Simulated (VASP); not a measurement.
Calculation: r2SCAN meta-GGA, VASP's PBE PAW potentials (set 64) (plane waves; VASP).

VASP ran on this input.

### POSCAR
```
Sn3Te2Se
1
    4.4234565869    -0.0000000000     0.0000000000
   -2.2117282935     3.8308261781    -0.0000000000
    0.0000000000     0.0000000000    10.8187901801
Sn Te Se
3 2 1
Direct
  0.0000000000   0.0000000000   0.5000000000
  0.3333330000   0.6666670000   0.1519188934
  0.6666670000   0.3333330000   0.8480811066
  0.3333330000   0.6666670000   0.6741755935
  0.6666670000   0.3333330000   0.3258244065
  0.0000000000   0.0000000000   0.0000000000
```

**KPOINTS**
```
Regular mesh
0
Gamma
  7 7 3
```

### INCAR
```
ALGO = Normal
EDIFF = 1E-6
EDIFFG = -0.02
ENCUT = 400
IBRION = 2
ISIF = 3
ISMEAR = 1
LASPH = .True.
LCHARG = .False.
LMAXMIX = 4
LMIXTAU = .True.
LREAL = .False.
LWAVE = .False.
METAGGA = R2SCAN
NELM = 100
NSW = 60
PREC = Accurate
SIGMA = 0.1
SYSTEM = Sn3Te2Se
```

POTCAR, in this order: Sn_d Te Se (PBE.64 set). Program: vasp_std.

Output

OSZICAR:
```
       N       E                     dE             d eps       ncg     rms          rms(c)
DAV:   1     0.405748893999E+03    0.40575E+03   -0.25417E+04  1448   0.176E+03
DAV:   2    -0.740362329823E+02   -0.47979E+03   -0.47049E+03  1472   0.465E+02
DAV:   3    -0.147028017324E+03   -0.72992E+02   -0.70906E+02  1804   0.172E+02
DAV:   4    -0.150768979234E+03   -0.37410E+01   -0.37107E+01  1612   0.407E+01
DAV:   5    -0.150908094473E+03   -0.13912E+00   -0.13897E+00  2052   0.814E+00    0.699E+00
DAV:   6    -0.147196145098E+03    0.37119E+01   -0.22553E+00  1972   0.163E+01    0.506E+00
DAV:   7    -0.140442218430E+03    0.67539E+01   -0.16811E+00  1480   0.722E+00    0.162E+00
DAV:   8    -0.141204654657E+03   -0.76244E+00   -0.17728E+00  1504   0.732E+00    0.111E+00
DAV:   9    -0.141002581188E+03    0.20207E+00   -0.11011E-01  1580   0.247E+00    0.686E-01
DAV:  10    -0.141007168294E+03   -0.45871E-02   -0.20325E-02  1620   0.723E-01    0.428E-01
DAV:  11    -0.141176544126E+03   -0.16938E+00   -0.19872E-01  1448   0.269E+00    0.266E-01
DAV:  12    -0.141189659271E+03   -0.13115E-01   -0.18244E-02  1568   0.740E-01    0.139E-01
DAV:  13    -0.141203872628E+03   -0.14213E-01   -0.66082E-03  1512   0.516E-01    0.773E-02
DAV:  14    -0.141205526005E+03   -0.16534E-02   -0.68241E-03  1472   0.523E-01    0.888E-02
DAV:  15    -0.141207407807E+03   -0.18818E-02   -0.11499E-03  1520   0.226E-01    0.490E-02
DAV:  16    -0.141207200268E+03    0.20754E-03   -0.16483E-04  1564   0.724E-02    0.253E-02
DAV:  17    -0.141207379147E+03   -0.17888E-03   -0.68599E-05  1568   0.537E-02    0.897E-03
DAV:  18    -0.141207390266E+03   -0.11120E-04   -0.11037E-05  1620   0.167E-02    0.514E-03
DAV:  19    -0.141207405267E+03   -0.15001E-04   -0.49285E-06  1184   0.160E-02    0.420E-03
DAV:  20    -0.141207417833E+03   -0.12566E-04   -0.12961E-06  1036   0.790E-03    0.355E-03
DAV:  21    -0.141207440524E+03   -0.22690E-04   -0.14672E-05  1496   0.246E-02    0.562E-04
DAV:  22    -0.141207441095E+03   -0.57146E-06   -0.65756E-07   816   0.589E-03
   1 F= -.14120744E+03 E0= -.14120747E+03  d E =-.141207E+03
       N       E                     dE             d eps       ncg     rms          rms(c)
DAV:   1    -0.141208951022E+03   -0.15105E-02   -0.44381E-02  1824   0.206E+00    0.236E-01
DAV:   2    -0.141207781783E+03    0.11692E-02   -0.30148E-03  1828   0.617E-01    0.106E-01
DAV:   3    -0.141207561794E+03    0.21999E-03   -0.10837E-03  1876   0.335E-01    0.319E-02
DAV:   4    -0.141207499274E+03    0.62520E-04   -0.28354E-04  1492   0.114E-01    0.130E-02
DAV:   5    -0.141207587763E+03   -0.88490E-04   -0.10396E-04  1480   0.638E-02    0.747E-03
DAV:   6    -0.141207588214E+03   -0.45073E-06   -0.91727E-06  1320   0.189E-02
   2 F= -.14120759E+03 E0= -.14120762E+03  d E =-.147119E-03
```

### OUTCAR
```
------------------------ aborting loop because EDIFF is reached ----------------------------------------
  FORCE on cell =-STRESS in cart. coord.  units (eV):
  Direction    XX          YY          ZZ          XY          YZ          ZX
  --------------------------------------------------------------------------------------
  Total        0.0512479      0.0512479     -0.0446050     -0.0000000      0.0000000      0.0000000
  in kB        0.4486225      0.4486226     -0.3904706     -0.0000000      0.0000000      0.0000000
  external PRESSURE =       0.1689248 kB  Pullay stress =       0.0000000 kB
  volume of cell :      183.02
      direct lattice vectors                 reciprocal lattice vectors
     4.422659808  0.000000000  0.000000000     0.226108279  0.130543662 -0.000000000
    -2.211329904  3.830136147 -0.000000000    -0.000000000  0.261087325  0.000000000
     0.000000000  0.000000000 10.804575244    -0.000000000  0.000000000  0.092553384
 POSITION                                       TOTAL-FORCE (eV/Angst)
 -----------------------------------------------------------------------------------
      0.00000      0.00000      5.40229        -0.000000      0.000000      0.000000
     -0.00000      2.55343      1.64211        -0.000000     -0.000000      0.007234
      2.21133      1.27671      9.16247         0.000000      0.000000     -0.007234
     -0.00000      2.55343      7.28412         0.000000      0.000000     -0.002120
      2.21133      1.27671      3.52045        -0.000000     -0.000000      0.002120
      0.00000      0.00000      0.00000        -0.000000      0.000000      0.000000
 -----------------------------------------------------------------------------------
    total drift:                               -0.000000      0.000000      0.000000
  FREE ENERGIE OF THE ION-ELECTRON SYSTEM (eV)
  ---------------------------------------------------
  free  energy   TOTEN  =      -141.2075882142 eV

  energy  without entropy=     -141.2076692812  energy(sigma->0) =     -141.20761524

 reached required accuracy - stopping structural energy minimisation
```
(Selected blocks of OUTCAR.)

### CONTCAR
```
Sn3Te2Se
   1.00000000000000
     4.4226598080298674    0.0000000000000104    0.0000000000000000
    -2.2113299040649159    3.8301361471404038   -0.0000000000000000
     0.0000000000000000    0.0000000000000000   10.8045752441859033
  Sn              Te              Se
     3     2     1
Direct
     0.0000000000000000    0.0000000000000000    0.5000000000000000
     0.3333330000000032    0.6666669999999968    0.1519824926060496
     0.6666669999999968    0.3333330000000032    0.8480175073939504
     0.3333330000000032    0.6666669999999968    0.6741700606720638
     0.6666669999999968    0.3333330000000032    0.3258299393279362
     0.0000000000000000    0.0000000000000000    0.0000000000000000
```

**OUTCAR**
```
 val. band max:        6.2384616770   @ k =   0.0000   0.0000   0.3333

 cond. band min:       6.7773061926   @ k =   0.0000   0.4286   0.3333


 Fermi energy:         6.3224921214

 k-point     1 :       0.0000    0.0000    0.0000
  band No.  band energies     occupation
      1     -16.3226      2.00000
      2     -16.3226      2.00000
      3     -16.3176      2.00000
      4     -16.3175      2.00000
      5     -16.3117      2.00000
      6     -16.3117      2.00000
      7     -16.3083      2.00000
      8     -16.3081      2.00000
      9     -16.3022      2.00000
     10     -16.3022      2.00000
     11     -16.2964      2.00000
     12     -16.2963      2.00000
     13     -16.2800      2.00000
     14     -16.2800      2.00000
     15     -16.2783      2.00000
     16      -7.9705      2.00000
     17      -6.5145      2.00000
     18      -6.0605      2.00000
     19      -1.6065      2.00000
     20      -1.2194      2.00000
     21       1.3383      2.00000
     22       3.4887      2.00000
     23       3.4887      2.00000
     24       3.9194      2.00000
     25       4.2709      2.00000
     26       4.2710      2.00000
     27       4.4026      2.00000
     28       4.4026      2.00000
     29       5.6024      2.00000
     30       5.7611      2.00000
     31       7.5100     -0.00000
     32       7.5100     -0.00000
     33       7.5706     -0.00000
     34       7.5735     -0.00000
     35       7.5735     -0.00000
     36       7.6561     -0.00000

 k-point     2 :       0.1429    0.0000    0.0000
  band No.  band energies     occupation
      1     -16.3252      2.00000
      2     -16.3216      2.00000
      3     -16.3188      2.00000
      4     -16.3168      2.00000
      5     -16.3123      2.00000
      6     -16.3107      2.00000
      7     -16.3078      2.00000
      8     -16.3067      2.00000
      9     -16.3027      2.00000
     10     -16.3019      2.00000
     11     -16.2977      2.00000
     12     -16.2951      2.00000
...
```

Unless said otherwise, spin-orbit coupling is left out, though it shifts the bands of the heavy elements here. The band edges printed are the extremes on the 7 7 3 mesh alone, which has no points on the zone boundary, so the gap between them is an upper bound and the true gap at this level can be clearly smaller.

The structure comes from a computed database's Sn3Te2Se entry (P-3m1); how it stands against other phases isn't given here. This run relaxes it. Symmetry was kept, so distortions that lower it aren't found. The start is the result of an earlier pass.
